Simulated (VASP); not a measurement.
Level of theory: PBEsol GGA, VASP's PBE PAW potentials (set 64) (plane waves; VASP 6.6.1).

VASP input:

**KPOINTS**
```
K-points
0
G
 5 5 5
0 0 0
```

### POSCAR
```
Ag2O
1.0
  4.6250801159   0.0000000000   0.0000000000
  0.0000000000   4.6250801159   0.0000000000
  0.0000000000   0.0000000000   4.6250801159
Ag O
4 2
Cartesian
  3.4688100869   1.1562700290   3.4688100869
  1.1562700290   3.4688100869   3.4688100869
  3.4688100869   3.4688100869   1.1562700290
  1.1562700290   1.1562700290   1.1562700290
  0.0000000000   0.0000000000   0.0000000000
  2.3125400580   2.3125400580   2.3125400580
```

### INCAR
```
! general
SYSTEM  = Ag2O
PREC    = Accurate
ENCUT   = 620   ! plane-wave cut-off (eV)
LREAL   = .False.
LASPH   = .True.   ! aspherical one-centre terms

! electronic loop
EDIFF   = 1E-6
NELM    = 100   ! most electronic steps
ALGO    = Normal
LMAXMIX = 4   ! l cut-off of mixed one-centre charges

! smearing
ISMEAR  = 0   ! Gaussian
SIGMA   = 0.05

! functional
GGA     = PS   ! PBEsol

! ions
IBRION  = 2   ! conjugate gradients
NSW     = 40   ! most ionic steps
ISIF    = 3   ! ions, shape and volume
EDIFFG  = -0.02
PSTRESS = 100   ! kbar

! output
LWAVE   = .False.
LCHARG  = .False.
```

POTCAR, in this order: Ag O (PBE.64 set). Program: vasp_std.

Energy and stress use the plane-wave basis of the starting cell.

Question: What does the run give for the energy per atom (σ→0), volume per atom, band gap (on the k-mesh)?

Answer: 
| Item | Value |
|---|---|
| energy per atom (σ→0) | -3.952 eV/atom |
| band gap (on the k-mesh) | 0.18 eV |
| volume per atom | 15.85 Å³/atom |

**OSZICAR**
```
...
DAV:   3    -0.237194885029E+02    0.19353E-01   -0.59413E-02   678   0.214E+00    0.221E+00
DAV:   4    -0.237129370387E+02    0.65515E-02   -0.11610E-02   677   0.758E-01    0.540E-01
DAV:   5    -0.237122111352E+02    0.72590E-03   -0.16406E-03   710   0.379E-01    0.380E-02
DAV:   6    -0.237122258777E+02   -0.14743E-04   -0.17771E-04   736   0.778E-02    0.348E-02
DAV:   7    -0.237122255454E+02    0.33239E-06   -0.45603E-05   679   0.366E-02    0.989E-03
DAV:   8    -0.237122241857E+02    0.13597E-05   -0.74030E-06   632   0.170E-02    0.262E-03
DAV:   9    -0.237122241151E+02    0.70626E-07   -0.46047E-07   338   0.450E-03
   3 F= -.17777059E+02 E0= -.17777042E+02  d E =-.626009E-01
```

The compound is Ag2O in the cuprite structure. This run relaxes it under an external pressure of 10 GPa. Symmetry was kept, so distortions that lower it aren't found.
